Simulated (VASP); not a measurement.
Calculation: PBE GGA, VASP's PBE PAW potentials (set 64) (plane waves; VASP).

VASP ran on this input.

### KPOINTS
```
kpoints
0
G
  11 11 6
0 0 0
```

### INCAR
```
SYSTEM  =  Co
PREC  =  Accurate; ENCUT  =  300; LREAL  =  .FALSE.
LASPH  =  .TRUE.
EDIFF  =  1E-6; NELM  =  100; ALGO  =  Normal
LMAXMIX  =  4
ISMEAR  =  0; SIGMA  =  0.272
GGA  =  PE
ISPIN  =  2
ISIF  =  2
LWAVE  =  .FALSE.; LCHARG  =  .FALSE.; LORBIT  =  11
```

POSCAR:
```
Co
1
    2.4720000000     0.0000000000     0.0000000000
   -1.2360000000     2.1408150000     0.0000000000
    0.0000000000     0.0000000000     4.0211400000
Co
2
Direct
  0.3582450000   0.6199360000   0.2631300000
  0.6417550000   0.3800640000   0.7368700000
```

POTCAR, in this order: Co (PBE.64 set). Program: vasp_std. The INCAR's line for the spin-polarised start is left out here.

Output

OSZICAR:
```
       N       E                     dE             d eps       ncg     rms          rms(c)
DAV:   1     0.534486151433E+02    0.53449E+02   -0.60447E+03 24376   0.997E+02
DAV:   2    -0.140075196832E+02   -0.67456E+02   -0.62103E+02 23464   0.197E+02
DAV:   3    -0.153399775560E+02   -0.13325E+01   -0.13177E+01 29192   0.364E+01
DAV:   4    -0.153611623270E+02   -0.21185E-01   -0.21182E-01 31152   0.357E+00
DAV:   5    -0.153614299744E+02   -0.26765E-03   -0.26765E-03 29320   0.347E-01    0.164E+01
DAV:   6    -0.142375518630E+02    0.11239E+01   -0.96879E+00 25104   0.606E+01    0.570E+00
DAV:   7    -0.139739894100E+02    0.26356E+00   -0.12229E+00 27504   0.207E+01    0.355E+00
DAV:   8    -0.139476892192E+02    0.26300E-01   -0.19810E-02 33608   0.201E+00    0.172E+00
DAV:   9    -0.139364030313E+02    0.11286E-01   -0.33330E-03 35680   0.937E-01    0.485E-01
DAV:  10    -0.139354084496E+02    0.99458E-03   -0.61545E-04 30624   0.312E-01    0.480E-02
DAV:  11    -0.139354142687E+02   -0.58190E-05   -0.44194E-05 32792   0.937E-02    0.219E-02
DAV:  12    -0.139354133659E+02    0.90279E-06   -0.64160E-06 24464   0.283E-02
   1 F= -.13935413E+02 E0= -.13902704E+02  d E =-.654187E-01  mag=     3.1600
```

### OUTCAR
```
------------------------ aborting loop because EDIFF is reached ----------------------------------------
  FORCE on cell =-STRESS in cart. coord.  units (eV):
  Direction    XX          YY          ZZ          XY          YZ          ZX
  --------------------------------------------------------------------------------------
  Total        1.2928186      0.2465400      1.5636490     -0.5038445     -0.3307840      0.4933717
  in kB       97.3355244     18.5618429    117.7261840    -37.9341439    -24.9045285     37.1456516
  external PRESSURE =      77.8745171 kB  Pullay stress =       0.0000000 kB
  volume of cell :       21.28
      direct lattice vectors                 reciprocal lattice vectors
     2.472000000  0.000000000  0.000000000     0.404530744  0.233555912  0.000000000
    -1.236000000  2.140815000  0.000000000     0.000000000  0.467111824  0.000000000
     0.000000000  0.000000000  4.021140000     0.000000000  0.000000000  0.248685696
 POSITION                                       TOTAL-FORCE (eV/Angst)
 -----------------------------------------------------------------------------------
      0.11934      1.32717      1.05808        -0.773509      0.536697     -1.081264
      1.11666      0.81365      2.96306         0.773509     -0.536697      1.081264
 -----------------------------------------------------------------------------------
    total drift:                               -0.000000      0.000000     -0.000000
  FREE ENERGIE OF THE ION-ELECTRON SYSTEM (eV)
  ---------------------------------------------------
  free  energy   TOTEN  =       -13.9354133659 eV

  energy  without entropy=      -13.8699947066  energy(sigma->0) =      -13.90270404

 total charge

# of ion       s       p       d       tot
------------------------------------------
    1        0.504   0.544   7.282   8.329
    2        0.504   0.544   7.282   8.329
--------------------------------------------------
tot          1.007   1.088  14.563  16.658

 magnetization (x)

# of ion       s       p       d       tot
------------------------------------------
    1       -0.014  -0.052   1.659   1.592
    2       -0.014  -0.052   1.659   1.592
--------------------------------------------------
tot         -0.028  -0.104   3.317   3.185
```
(Selected blocks of OUTCAR.)

At this cut-off the stress carries a Pulay error, which pulls relaxed volumes low. The run has a spin-polarised start.

The structure comes from a computed database's Co entry; how it stands against other phases isn't given here. The cell was not relaxed at this level, atoms are displaced from their ideal sites.
